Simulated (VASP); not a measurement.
The level is the modified Becke-Johnson potential (mBJ), VASP's PBE PAW potentials (set 64) (plane waves; VASP 6.6.1).

VASP ran on this input.

**KPOINTS_OPT**
```
k-points along high-symmetry lines
9
Line-mode
Reciprocal
  0.000000   0.000000   0.000000 ! GAMMA
  0.500000   0.500000   0.500000 ! T

  0.500000   0.500000   0.500000 ! T
  0.812500   0.187500   0.500000 ! H_2

  0.500000  -0.187500   0.187500 ! H_0
  0.500000   0.000000  -0.000000 ! L

  0.500000   0.000000  -0.000000 ! L
  0.000000   0.000000   0.000000 ! GAMMA

  0.000000   0.000000   0.000000 ! GAMMA
  0.343750  -0.343750  -0.000000 ! S_0

  0.656250  -0.000000   0.343750 ! S_2
  0.500000   0.000000   0.500000 ! F

  0.500000   0.000000   0.500000 ! F
  0.000000   0.000000   0.000000 ! GAMMA
```

**INCAR**
```
# general
SYSTEM =FeO
PREC   =Accurate
ENCUT  =520   # plane-wave cut-off (eV)
LREAL  =F
LASPH  =T   # aspherical one-centre terms

# electronic loop
EDIFF  =1E-6
NELM   =200
ALGO   =Normal   # blocked Davidson
LMAXMIX=4
LMIXTAU=T

# smearing
ISMEAR =0   # Gaussian
SIGMA  =0.05

# functional
METAGGA=MBJ

# spin
ISPIN  =2
MAGMOM =3.4 -3.4 2*0.0

# ions
ISIF   =0

# output
LWAVE  =F
LCHARG =F
LORBIT =10
```

File POSCAR:
```
FeO
1
    4.5085765562     2.4860809200     2.4860809200
    2.4860809200     4.5085765562     2.4860809200
    2.4860809200     2.4860809200     4.5085765562
Fe O
2 2
Direct
  0.0000000000   0.0000000000   0.0000000000
  0.5000000000   0.5000000000   0.5000000000
  0.2500000000   0.2500000000   0.2500000000
  0.7500000000   0.7500000000   0.7500000000
```

File KPOINTS:
```
Automatic mesh
0
Gamma
 6 6 6
0 0 0
```

POTCAR, in this order: Fe O (PBE.64 set). Program: vasp_std. Read from the step before: WAVECAR.

The resulting files:

### OSZICAR
```
       N       E                     dE             d eps       ncg     rms          rms(c)
DAV:   1     0.161687434595E+03    0.16169E+03   -0.42889E+00  2876   0.233E+01    0.373E+00
DAV:   2     0.160979074762E+03   -0.70836E+00   -0.65325E+00  3412   0.279E+01    0.639E+00
DAV:   3     0.161314025508E+03    0.33495E+00   -0.41231E-01  2324   0.994E+00    0.633E+00
DAV:   4     0.159884146709E+03   -0.14299E+01   -0.62759E-01  2980   0.672E+00    0.876E+00
DAV:   5     0.161240252899E+03    0.13561E+01   -0.14981E+00  3572   0.961E+00    0.669E+00
DAV:   6     0.161726478641E+03    0.48623E+00   -0.75691E-01  3416   0.652E+00    0.647E+00
DAV:   7     0.161383847475E+03   -0.34263E+00   -0.12740E+00  3388   0.100E+01    0.608E+00
DAV:   8     0.163965636075E+03    0.25818E+01   -0.69795E+00  3392   0.263E+01    0.583E+00
DAV:   9     0.163599551231E+03   -0.36608E+00   -0.10215E+00  3400   0.104E+01    0.586E+00
DAV:  10     0.164804873766E+03    0.12053E+01   -0.49914E+00  3448   0.180E+01    0.681E+00
DAV:  11     0.163302282739E+03   -0.15026E+01   -0.10579E+01  3312   0.271E+01    0.505E+00
DAV:  12     0.166381354664E+03    0.30791E+01   -0.69439E+00  3564   0.195E+01    0.653E+00
DAV:  13     0.190574684763E+03    0.24193E+02   -0.20620E+01  3184   0.673E+01    0.830E+00
DAV:  14     0.199311501952E+03    0.87368E+01   -0.71585E+01  2424   0.124E+02    0.233E+01
DAV:  15     0.201817459574E+03    0.25060E+01   -0.20877E+01  3246   0.620E+01    0.116E+01
DAV:  16     0.120082681211E+02   -0.18981E+03   -0.22259E+03  3932   0.292E+02    0.928E+01
DAV:  17    -0.181987334274E+04   -0.18319E+04   -0.44263E+03  3168   0.181E+03    0.392E+02
DAV:  18     0.198461423451E+03    0.20183E+04   -0.23862E+03  2400   0.452E+02    0.584E+01
DAV:  19     0.185076739133E+03   -0.13385E+02   -0.17123E+02  2964   0.197E+02    0.954E+00
DAV:  20     0.295526490336E+03    0.11045E+03   -0.38593E+03  3328   0.162E+03    0.428E+02
DAV:  21     0.174580547088E+03   -0.12095E+03   -0.25940E+03  2964   0.424E+02    0.366E+01
DAV:  22     0.257166735002E+03    0.82586E+02   -0.99793E+02  2744   0.720E+02    0.770E+01
DAV:  23    -0.130675621448E+04   -0.15639E+04   -0.10123E+04  4064   0.206E+03    0.805E+02
DAV:  24    -0.799753819805E+03    0.50700E+03   -0.11237E+04  3100   0.178E+03    0.390E+02
DAV:  25    -0.156020830267E+03    0.64373E+03   -0.29265E+03  2874   0.114E+03    0.267E+02
DAV:  26     0.459834509975E+03    0.61586E+03   -0.42860E+03  2344   0.233E+03    0.141E+02
DAV:  27     0.359223349460E+03   -0.10061E+03   -0.53047E+03  2420   0.218E+03    0.222E+02
DAV:  28     0.162912169203E+03   -0.19631E+03   -0.11126E+03  2440   0.285E+02    0.399E+01
DAV:  29     0.844498336002E+03    0.68159E+03   -0.33264E+03  3686   0.119E+03    0.232E+02
DAV:  30     0.108806990773E+04    0.24357E+03   -0.90819E+02  3546   0.481E+02    0.228E+02
DAV:  31     0.114205037342E+04    0.53980E+02   -0.17677E+03  3378   0.541E+02    0.152E+02
DAV:  32    -0.150579831859E+05   -0.16200E+05   -0.16058E+05  4054   0.625E+03    0.638E+02
DAV:  33     0.218644172106E+04    0.17244E+05   -0.10071E+04  3216   0.370E+03    0.245E+02
DAV:  34    -0.473980130179E+04   -0.69262E+04   -0.35594E+04  3288   0.501E+03    0.984E+02
DAV:  35     0.142702866392E+04    0.61668E+04   -0.34473E+04  3510   0.481E+03    0.720E+02
DAV:  36     0.163362754546E+04    0.20660E+03   -0.41843E+03  2950   0.918E+02    0.126E+02
DAV:  37     0.122057247801E+04   -0.41306E+03   -0.33059E+03  2442   0.241E+03    0.162E+02
DAV:  38    -0.102579437390E+04   -0.22464E+04   -0.15177E+04  3444   0.225E+03    0.697E+02
DAV:  39    -0.233735336495E+04   -0.13116E+04   -0.60633E+04  3376   0.553E+03    0.144E+03
```

### OUTCAR
```


     CMBJ =    1.0000

     CMBJA=   -0.0120

     CMBJB=    1.0230

     CMBJE=    0.5000

    CMBJ =       NaN
```
(Selected blocks of OUTCAR.)

File stdout:
```
...
DAV:  16     0.120082681211E+02   -0.18981E+03   -0.22259E+03  3932   0.292E+02    0.928E+01
DAV:  17    -0.181987334274E+04   -0.18319E+04   -0.44263E+03  3168   0.181E+03    0.392E+02
DAV:  18     0.198461423451E+03    0.20183E+04   -0.23862E+03  2400   0.452E+02    0.584E+01
DAV:  19     0.185076739133E+03   -0.13385E+02   -0.17123E+02  2964   0.197E+02    0.954E+00
DAV:  20     0.295526490336E+03    0.11045E+03   -0.38593E+03  3328   0.162E+03    0.428E+02
DAV:  21     0.174580547088E+03   -0.12095E+03   -0.25940E+03  2964   0.424E+02    0.366E+01
DAV:  22     0.257166735002E+03    0.82586E+02   -0.99793E+02  2744   0.720E+02    0.770E+01
DAV:  23    -0.130675621448E+04   -0.15639E+04   -0.10123E+04  4064   0.206E+03    0.805E+02
DAV:  24    -0.799753819805E+03    0.50700E+03   -0.11237E+04  3100   0.178E+03    0.390E+02
DAV:  25    -0.156020830267E+03    0.64373E+03   -0.29265E+03  2874   0.114E+03    0.267E+02
DAV:  26     0.459834509975E+03    0.61586E+03   -0.42860E+03  2344   0.233E+03    0.141E+02
DAV:  27     0.359223349460E+03   -0.10061E+03   -0.53047E+03  2420   0.218E+03    0.222E+02
DAV:  28     0.162912169203E+03   -0.19631E+03   -0.11126E+03  2440   0.285E+02    0.399E+01
DAV:  29     0.844498336002E+03    0.68159E+03   -0.33264E+03  3686   0.119E+03    0.232E+02
DAV:  30     0.108806990773E+04    0.24357E+03   -0.90819E+02  3546   0.481E+02    0.228E+02
DAV:  31     0.114205037342E+04    0.53980E+02   -0.17677E+03  3378   0.541E+02    0.152E+02
DAV:  32    -0.150579831859E+05   -0.16200E+05   -0.16058E+05  4054   0.625E+03    0.638E+02
DAV:  33     0.218644172106E+04    0.17244E+05   -0.10071E+04  3216   0.370E+03    0.245E+02
DAV:  34    -0.473980130179E+04   -0.69262E+04   -0.35594E+04  3288   0.501E+03    0.984E+02
DAV:  35     0.142702866392E+04    0.61668E+04   -0.34473E+04  3510   0.481E+03    0.720E+02
DAV:  36     0.163362754546E+04    0.20660E+03   -0.41843E+03  2950   0.918E+02    0.126E+02
DAV:  37     0.122057247801E+04   -0.41306E+03   -0.33059E+03  2442   0.241E+03    0.162E+02
DAV:  38    -0.102579437390E+04   -0.22464E+04   -0.15177E+04  3444   0.225E+03    0.697E+02
DAV:  39    -0.233735336495E+04   -0.13116E+04   -0.60633E+04  3376   0.553E+03    0.144E+03

 -----------------------------------------------------------------------------
|                                                                             |
|     EEEEEEE  RRRRRR   RRRRRR   OOOOOOO  RRRRRR      ###     ###     ###     |
|     E        R     R  R     R  O     O  R     R     ###     ###     ###     |
|     E        R     R  R     R  O     O  R     R     ###     ###     ###     |
|     EEEEE    RRRRRR   RRRRRR   O     O  RRRRRR       #       #       #      |
|     E        R   R    R   R    O     O  R   R                               |
|     E        R    R   R    R   O     O  R    R      ###     ###     ###     |
|     EEEEEEE  R     R  R     R  OOOOOOO  R     R     ###     ###     ###     |
|                                                                             |
|     EDDAV: Call to ZHEGV failed. Returncode = 7 1 8                         |
|                                                                             |
|       ---->  I REFUSE TO CONTINUE WITH THIS SICK JOB ... BYE!!! <----       |
|                                                                             |
 -----------------------------------------------------------------------------
```

VASP stops with an error: EDDAV: Call to ZHEGV failed. Returncode = 7 1 8 ----> I REFUSE TO CONTINUE WITH THIS SICK JOB ... BYE!!! <----

The electronic loop diverged and the mBJ parameter CMBJ became NaN, so this run gives no usable energy, levels or gap.

The compound is FeO in the rock salt, AFM-II order structure. It was relaxed first. The k-mesh is coarse (spacing up to 0.43 per Å, 2π included). The cell's shape comes from a PBE relaxation.
